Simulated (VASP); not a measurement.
Task: What does LDA (Ceperley-Alder, Perdew-Zunger), VASP's LDA PAW potentials (set 64) in VASP give for ZrAl$_{3}$ (sg139)?

Result: 
The space group comes out as I4/mmm (139) and the cell is a = b = 3.955 Å, c = 17.059 Å, α = β = γ = 90.00°. The volume per atom comes out as 16.68 Å³/atom. The band gap (over mesh and band path) comes out as none (metal, semimetal or under 0.01 eV) and the density comes out as 4.29 g/cm³.

The compound is ZrAl3 in the sg139 structure. It was relaxed first. Symmetry was kept, so distortions that lower it aren't found.
